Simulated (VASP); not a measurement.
Computed with LDA (Ceperley-Alder, Perdew-Zunger), VASP's LDA PAW potentials (set 64) (plane waves; VASP).

VASP input:

POSCAR:
```
Li2Se
1
    0.0000000000     2.9283898037     2.9283898037
    2.9283898037     0.0000000000     2.9283898037
    2.9283898037     2.9283898037     0.0000000000
Li Se
2 1
Direct
  0.2500000000   0.2500000000   0.2500000000
  0.7500000000   0.7500000000   0.7500000000
  0.0000000000   0.0000000000   0.0000000000
```

**INCAR**
```
LREAL=.False.   ! projection in real space or not
LASPH=.True.
SYSTEM=Li2Se
ALGO=Normal   ! blocked Davidson
ISMEAR=0   ! Gaussian
SIGMA=0.01   ! width (eV)
LEPSILON=.True.
NELM=100   ! most electronic steps
LCHARG=.False.
ENCUT=520   ! plane-wave cut-off (eV)
NSW=1   ! most ionic steps
IBRION=8   ! DFPT with symmetry
LMAXMIX=4
EDIFF=1E-8   ! SCF stop (eV)
PREC=Accurate
LWAVE=.False.
```

KPOINTS:
```
Automatic mesh
0
Gamma
7 7 7
0 0 0
```

POTCAR, in this order: Li_sv Se (LDA.64 set). Program: vasp_std.

Output of the run:

OSZICAR:
```
...
RMM:   4    -0.516935366545E+00   -0.14984E-01   -0.60112E-02  1685   0.120E+00    0.157E-01
RMM:   5    -0.530974996862E+00   -0.14040E-01   -0.14086E-02  1896   0.543E-01    0.237E-02
RMM:   6    -0.531133676358E+00   -0.15868E-03   -0.49965E-03  1886   0.236E-01    0.117E-02
RMM:   7    -0.531551197519E+00   -0.41752E-03   -0.27870E-03  1943   0.117E-01    0.818E-03
RMM:   8    -0.531601333640E+00   -0.50136E-04   -0.14531E-03  1841   0.671E-02    0.612E-03
RMM:   9    -0.531688486120E+00   -0.87152E-04   -0.82220E-04  1862   0.365E-02    0.198E-03
RMM:  10    -0.531690797080E+00   -0.23110E-05   -0.82495E-04  2000   0.186E-02    0.106E-03
RMM:  11    -0.531698984999E+00   -0.81879E-05   -0.39362E-04  2033   0.102E-02    0.288E-04
RMM:  12    -0.531701469594E+00   -0.24846E-05   -0.43055E-04  1986   0.542E-03    0.298E-04
RMM:  13    -0.531703007850E+00   -0.15383E-05   -0.10925E-04  1805   0.357E-03    0.486E-04
RMM:  14    -0.531702230457E+00    0.77739E-06   -0.12073E-04  1865   0.202E-03    0.196E-04
RMM:  15    -0.531701501489E+00    0.72897E-06   -0.24178E-05  1785   0.123E-03    0.102E-04
RMM:  16    -0.531701727051E+00   -0.22556E-06   -0.25417E-05  1678   0.714E-04    0.750E-05
RMM:  17    -0.531701703983E+00    0.23068E-07   -0.35458E-06  1563   0.455E-04    0.703E-05
RMM:  18    -0.531701528938E+00    0.17505E-06   -0.18646E-05  1575   0.316E-04    0.279E-05
RMM:  19    -0.531701545028E+00   -0.16091E-07   -0.23902E-07  1146   0.205E-04    0.355E-05
RMM:  20    -0.531701462007E+00    0.83022E-07   -0.90650E-06  1195   0.152E-04    0.127E-05
RMM:  21    -0.531701426848E+00    0.35159E-07    0.27781E-07  1115   0.118E-04    0.111E-05
RMM:  22    -0.531701388074E+00    0.38774E-07   -0.36566E-06   943   0.909E-05    0.393E-06
 Linear response to external field, progress :
  Direction:   3
       N       E                     dE             d eps       ncg     rms          rms(c)
RMM:   1    -0.456467908612E+00   -0.45647E+00   -0.10776E+00  1563   0.549E+00
RMM:   2    -0.543926987600E+00   -0.87459E-01   -0.13056E-01  1762   0.174E+00    0.126E+00
RMM:   3    -0.501949382234E+00    0.41978E-01   -0.92155E-02  1680   0.147E+00    0.633E-01
RMM:   4    -0.516934521187E+00   -0.14985E-01   -0.60107E-02  1684   0.120E+00    0.157E-01
RMM:   5    -0.530974613236E+00   -0.14040E-01   -0.14085E-02  1896   0.543E-01    0.237E-02
RMM:   6    -0.531134088647E+00   -0.15948E-03   -0.49934E-03  1887   0.236E-01    0.116E-02
RMM:   7    -0.531550913569E+00   -0.41682E-03   -0.22824E-03  1943   0.117E-01    0.808E-03
RMM:   8    -0.531597040726E+00   -0.46127E-04   -0.15278E-03  1840   0.670E-02    0.617E-03
RMM:   9    -0.531686788621E+00   -0.89748E-04   -0.66774E-04  1869   0.363E-02    0.205E-03
RMM:  10    -0.531693049275E+00   -0.62607E-05   -0.72610E-04  1994   0.185E-02    0.982E-04
RMM:  11    -0.531698117056E+00   -0.50678E-05   -0.41963E-04  2024   0.102E-02    0.275E-04
RMM:  12    -0.531700195680E+00   -0.20786E-05   -0.43423E-04  2006   0.548E-03    0.375E-04
RMM:  13    -0.531703667297E+00   -0.34716E-05   -0.99563E-05  1789   0.366E-03    0.484E-04
RMM:  14    -0.531701969970E+00    0.16973E-05   -0.10753E-04  1865   0.206E-03    0.190E-04
RMM:  15    -0.531701400872E+00    0.56910E-06   -0.14598E-05  1755   0.126E-03    0.905E-05
RMM:  16    -0.531701619635E+00   -0.21876E-06   -0.47221E-05  1667   0.732E-04    0.651E-05
RMM:  17    -0.531701621264E+00   -0.16290E-08   -0.10340E-06  1582   0.477E-04    0.500E-05
RMM:  18    -0.531701417607E+00    0.20366E-06   -0.16831E-05  1566   0.326E-04    0.771E-06
 Linear response DOF=           2
 Linear response progress:
  Degree of freedom:   1/  2
       N       E                     dE             d eps       ncg     rms          rms(c)
RMM:   1    -0.169136649086E+00   -0.16914E+00    0.37899E+00  1553   0.287E+01
RMM:   2    -0.175076104847E+00   -0.59395E-02   -0.24388E-02  2406   0.154E+00    0.612E-02
RMM:   3    -0.175275239334E+00   -0.19913E-03   -0.47404E-03  3043   0.619E-01    0.293E-02
RMM:   4    -0.175267221389E+00    0.80179E-05   -0.12671E-03  3228   0.299E-01    0.433E-03
RMM:   5    -0.175265885351E+00    0.13360E-05   -0.38071E-04  3223   0.656E-02    0.231E-03
RMM:   6    -0.175279007822E+00   -0.13122E-04   -0.22673E-04  3228   0.370E-02    0.851E-04
RMM:   7    -0.175287775305E+00   -0.87675E-05   -0.21576E-04  3334   0.260E-02    0.213E-04
RMM:   8    -0.175278928783E+00    0.88465E-05   -0.70838E-05  3229   0.217E-02    0.100E-04
RMM:   9    -0.175281789706E+00   -0.28609E-05   -0.52467E-05  3301   0.196E-02    0.841E-05
RMM:  10    -0.175283035019E+00   -0.12453E-05   -0.57816E-05  3266   0.184E-02    0.348E-05
RMM:  11    -0.175285730249E+00   -0.26952E-05   -0.68283E-05  3175   0.176E-02    0.171E-05
RMM:  12    -0.175287677372E+00   -0.19471E-05   -0.79426E-05  3350   0.169E-02    0.380E-05
RMM:  13    -0.175288575785E+00   -0.89841E-06   -0.91292E-05  3097   0.164E-02    0.993E-05
RMM:  14    -0.175289997326E+00   -0.14215E-05   -0.90421E-05  2968   0.160E-02    0.931E-05
RMM:  15    -0.175291304749E+00   -0.13074E-05   -0.99407E-05  3227   0.155E-02    0.128E-04
RMM:  16    -0.175291805702E+00   -0.50095E-06   -0.94640E-05  2937   0.151E-02    0.146E-04
RMM:  17    -0.175292300899E+00   -0.49520E-06   -0.10145E-04  2954   0.147E-02    0.208E-04
RMM:  18    -0.175292584718E+00   -0.28382E-06   -0.94717E-05  2924   0.144E-02    0.212E-04
RMM:  19    -0.175293681523E+00   -0.10968E-05   -0.98410E-05  2949   0.140E-02    0.222E-04
RMM:  20    -0.175294169435E+00   -0.48791E-06   -0.10032E-04  3305   0.137E-02    0.251E-04
RMM:  21    -0.175293991867E+00    0.17757E-06   -0.94049E-05  2935   0.133E-02    0.263E-04
RMM:  22    -0.175294451179E+00   -0.45931E-06   -0.97959E-05  3053   0.130E-02    0.292E-04
RMM:  23    -0.175294705058E+00   -0.25388E-06   -0.99082E-05  3148   0.127E-02    0.317E-04
RMM:  24    -0.175294163431E+00    0.54163E-06   -0.93335E-05  3065   0.124E-02    0.340E-04
RMM:  25    -0.175295351913E+00   -0.11885E-05   -0.10332E-04  3075   0.121E-02    0.356E-04
RMM:  26    -0.175294580788E+00    0.77113E-06   -0.93163E-05  2891   0.118E-02    0.363E-04
 Linear response progress:
  Degree of freedom:   2/  2
       N       E                     dE             d eps       ncg     rms          rms(c)
RMM:   1    -0.846611627445E-01   -0.84661E-01    0.67010E-02  1766   0.165E+00
RMM:   2    -0.858138666599E-01   -0.11527E-02   -0.24706E-03  1660   0.327E-01    0.735E-02
RMM:   3    -0.863521353514E-01   -0.53827E-03   -0.72777E-04  1730   0.132E-01    0.405E-02
RMM:   4    -0.869458248253E-01   -0.59369E-03   -0.21205E-04  1764   0.795E-02    0.122E-02
RMM:   5    -0.870036402707E-01   -0.57815E-04   -0.40902E-05  1863   0.313E-02    0.740E-03
RMM:   6    -0.870012241473E-01    0.24161E-05   -0.40135E-06  1864   0.119E-02    0.811E-04
RMM:   7    -0.870011872746E-01    0.36873E-07   -0.60925E-06  1959   0.465E-03    0.256E-04
RMM:   8    -0.870014692711E-01   -0.28200E-06    0.11939E-05  1957   0.214E-03    0.713E-05
RMM:   9    -0.870002076922E-01    0.12616E-05    0.56118E-06  1966   0.964E-04    0.805E-05
RMM:  10    -0.870002927532E-01   -0.85061E-07    0.12025E-06  2075   0.490E-04    0.234E-05
RMM:  11    -0.870002243289E-01    0.68424E-07    0.13577E-06  2001   0.248E-04    0.177E-05
RMM:  12    -0.870002764051E-01   -0.52076E-07    0.67907E-08  2036   0.137E-04    0.138E-05
RMM:  13    -0.870002580530E-01    0.18352E-07    0.51122E-07  1911   0.778E-05    0.440E-06
RMM:  14    -0.870002443110E-01    0.13742E-07   -0.24030E-08  1826   0.481E-05    0.555E-06
RMM:  15    -0.870002270850E-01    0.17226E-07    0.16853E-07  1841   0.311E-05    0.261E-06
RMM:  16    -0.870002198434E-01    0.72417E-08   -0.39425E-08  1535   0.220E-05    0.217E-06
 Linear response finished
```

**OUTCAR**
```
------------------------ aborting loop because EDIFF is reached ----------------------------------------

 HEAD OF MICROSCOPIC STATIC DIELECTRIC TENSOR (INDEPENDENT PARTICLE, excluding Hartree and local field effects)
 ------------------------------------------------------
           5.005707     0.000000    -0.000000
           0.000000     5.005707     0.000000
          -0.000000     0.000000     5.005707
 ------------------------------------------------------

 MACROSCOPIC STATIC DIELECTRIC TENSOR (including local field effects in DFT)
 ------------------------------------------------------
           4.464053     0.000000     0.000000
          -0.000000     4.464053     0.000000
           0.000000    -0.000000     4.464053
 ------------------------------------------------------

 PIEZOELECTRIC TENSOR (including local field effects)  for field in x, y, z        (e  Angst)
          XX          YY          ZZ          XY          YZ          ZX
  --------------------------------------------------------------------------------
  x     0.00000     0.00000     0.00000     0.00000     0.00000     0.00000
  y     0.00000     0.00000     0.00000     0.00000     0.00000     0.00000
  z     0.00000     0.00000     0.00000     0.00000     0.00000     0.00000

 PIEZOELECTRIC TENSOR (including local field effects)  for field in x, y, z        (C/m^2)
          XX          YY          ZZ          XY          YZ          ZX
  --------------------------------------------------------------------------------
  x     0.00000     0.00000     0.00000     0.00000     0.00000     0.00000
  y     0.00000     0.00000     0.00000     0.00000     0.00000     0.00000
  z     0.00000     0.00000     0.00000     0.00000     0.00000     0.00000

 BORN EFFECTIVE CHARGES (including local field effects) (in |e|, cummulative output)
 ---------------------------------------------------------------------------------
 ion    1
    1     0.92244    -0.00000    -0.00000
    2    -0.00000     0.92244     0.00000
    3     0.00000     0.00000     0.92244
 ion    2
    1     0.92244    -0.00000     0.00000
    2    -0.00000     0.92244    -0.00000
    3    -0.00000     0.00000     0.92244
 ion    3
    1    -1.84488     0.00000     0.00000
    2     0.00000    -1.84488     0.00000
    3    -0.00000     0.00000    -1.84488

   1 f  =   11.078719 THz    69.609646 2PiTHz  369.546295 cm-1    45.817880 meV
             X         Y         Z           dx          dy          dz
      1.464195  1.464195  1.464195     0.296847    0.617951   -0.173259
      4.392585  4.392585  4.392585    -0.296847   -0.617951    0.173259
      0.000000  0.000000  0.000000    -0.000000   -0.000000    0.000000

   2 f  =   11.078719 THz    69.609646 2PiTHz  369.546295 cm-1    45.817880 meV
             X         Y         Z           dx          dy          dz
      1.464195  1.464195  1.464195     0.075022    0.156175    0.685552
      4.392585  4.392585  4.392585    -0.075022   -0.156175   -0.685552
      0.000000  0.000000  0.000000     0.000000    0.000000    0.000000

   3 f  =   11.078719 THz    69.609646 2PiTHz  369.546295 cm-1    45.817880 meV
             X         Y         Z           dx          dy          dz
      1.464195  1.464195  1.464195     0.637380   -0.306180    0.000000
      4.392585  4.392585  4.392585    -0.637380    0.306180   -0.000000
      0.000000  0.000000  0.000000    -0.000000   -0.000000    0.000000

   4 f  =    8.961327 THz    56.305677 2PiTHz  298.917688 cm-1    37.061053 meV
             X         Y         Z           dx          dy          dz
      1.464195  1.464195  1.464195    -0.000000    0.651110    0.000000
      4.392585  4.392585  4.392585    -0.000000    0.651110    0.000000
      0.000000  0.000000  0.000000    -0.000000   -0.390014    0.000000

   5 f  =    8.961327 THz    56.305677 2PiTHz  298.917688 cm-1    37.061053 meV
             X         Y         Z           dx          dy          dz
      1.464195  1.464195  1.464195    -0.651110    0.000000   -0.000000
      4.392585  4.392585  4.392585    -0.651110   -0.000000    0.000000
      0.000000  0.000000  0.000000     0.390014    0.000000    0.000000

   6 f  =    8.961327 THz    56.305677 2PiTHz  298.917688 cm-1    37.061053 meV
             X         Y         Z           dx          dy          dz
      1.464195  1.464195  1.464195    -0.000000    0.000000   -0.651110
      4.392585  4.392585  4.392585    -0.000000    0.000000   -0.651110
      0.000000  0.000000  0.000000    -0.000000    0.000000    0.390014

   7 f/i=    0.016574 THz     0.104135 2PiTHz    0.552836 cm-1     0.068543 meV
             X         Y         Z           dx          dy          dz
      1.464195  1.464195  1.464195    -0.017522   -0.268834    0.058965
      4.392585  4.392585  4.392585    -0.017522   -0.268834    0.058965
      0.000000  0.000000  0.000000    -0.058503   -0.897611    0.196877

   8 f/i=    0.016574 THz     0.104135 2PiTHz    0.552836 cm-1     0.068543 meV
             X         Y         Z           dx          dy          dz
      1.464195  1.464195  1.464195     0.008886    0.058501    0.269359
      4.392585  4.392585  4.392585     0.008886    0.058501    0.269359
      0.000000  0.000000  0.000000     0.029671    0.195328    0.899364

   9 f/i=    0.016574 THz     0.104135 2PiTHz    0.552836 cm-1     0.068543 meV
             X         Y         Z           dx          dy          dz
      1.464195  1.464195  1.464195     0.275081   -0.019014   -0.004946
      4.392585  4.392585  4.392585     0.275081   -0.019014   -0.004946
      0.000000  0.000000  0.000000     0.918469   -0.063484   -0.016513

 MACROSCOPIC STATIC DIELECTRIC TENSOR IONIC CONTRIBUTION
 ------------------------------------------------------
           3.117916     0.000000    -0.000000
           0.000000     3.117916     0.000000
          -0.000000     0.000000     3.117916
 ------------------------------------------------------

 ELASTIC MODULI CONTR FROM IONIC RELAXATION (kBar)
 Direction    XX          YY          ZZ          XY          YZ          ZX
 --------------------------------------------------------------------------------
 XX          -0.0000      0.0000      0.0000     -0.0000      0.0000     -0.0000
...
```
(Selected blocks of OUTCAR.)

The compound is Li2Se in the antifluorite structure. It was relaxed first, which changed the volume by -7 %.
